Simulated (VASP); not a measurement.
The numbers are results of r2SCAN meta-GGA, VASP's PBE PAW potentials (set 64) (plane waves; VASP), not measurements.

A VASP calculation is set up with these files.

POSCAR:
```
AlNi
1
    2.8597100000     0.0000000000     0.0000000000
    0.0000000000     2.8597100000     0.0000000000
    0.0000000000     0.0000000000     2.8597100000
Al Ni
1 1
Direct
  0.5000000000   0.5000000000   0.5000000000
  0.0000000000   0.0000000000   0.0000000000
```

### INCAR
```
LMIXTAU = .True.
LCHARG = .False.
SIGMA = 0.1   ! width (eV)
EDIFF = 1E-6   ! SCF stop (eV)
LMAXMIX = 4   ! l cut-off of mixed one-centre charges
LASPH = .True.   ! aspherical one-centre terms
PREC = Accurate
METAGGA = R2SCAN
LREAL = .False.
NSW = 60   ! most ionic steps
EDIFFG = -0.01   ! ionic stop
ISIF = 3   ! ions, shape and volume
LWAVE = .False.
SYSTEM = AlNi
ALGO = Normal   ! blocked Davidson
NELM = 100
ISMEAR = 1   ! Methfessel-Paxton
IBRION = 2   ! conjugate gradients
ENCUT = 400
```

### KPOINTS
```
Automatic
0
Gamma
11 11 11
```

POTCAR, in this order: Al Ni (PBE.64 set). Program: vasp_std.

Task: Predict the energy per atom (σ→0), volume per atom, band gap (on the k-mesh).

Result: 
```json
{
  "energy per atom (σ→0)": "-10.030 eV/atom",
  "band gap (on the k-mesh)": "none (metal, semimetal or under 0.01 eV)",
  "volume_per_atom": "11.72 Å³/atom"
}
```

### OSZICAR
```
...
DAV:   1    -0.200626176808E+02   -0.22441E-02   -0.27784E-02  1216   0.319E+00    0.425E-01
DAV:   2    -0.200644816601E+02   -0.18640E-02   -0.72216E-02  1258   0.468E+00    0.508E-01
DAV:   3    -0.200605186842E+02    0.39630E-02   -0.26978E-02  1250   0.291E+00    0.575E-02
DAV:   4    -0.200604798316E+02    0.38853E-04   -0.14651E-04  1128   0.111E-01    0.165E-02
DAV:   5    -0.200604762525E+02    0.35791E-05   -0.20538E-05  1460   0.729E-02    0.371E-03
DAV:   6    -0.200604747137E+02    0.15388E-05   -0.23065E-06  1162   0.187E-02    0.248E-03
DAV:   7    -0.200604746178E+02    0.95910E-07   -0.89064E-07   588   0.105E-02
   3 F= -.20060475E+02 E0= -.20060143E+02  d E =-.527909E-04
```

The structure comes from a computed database's AlNi entry (Pm-3m); how it stands against other phases isn't given here. This run relaxes it. Symmetry was kept, so distortions that lower it aren't found. The run is not spin-polarised, so no magnetic state was tried. The electron count is odd and the run is not spin-polarised, which forces a metal.
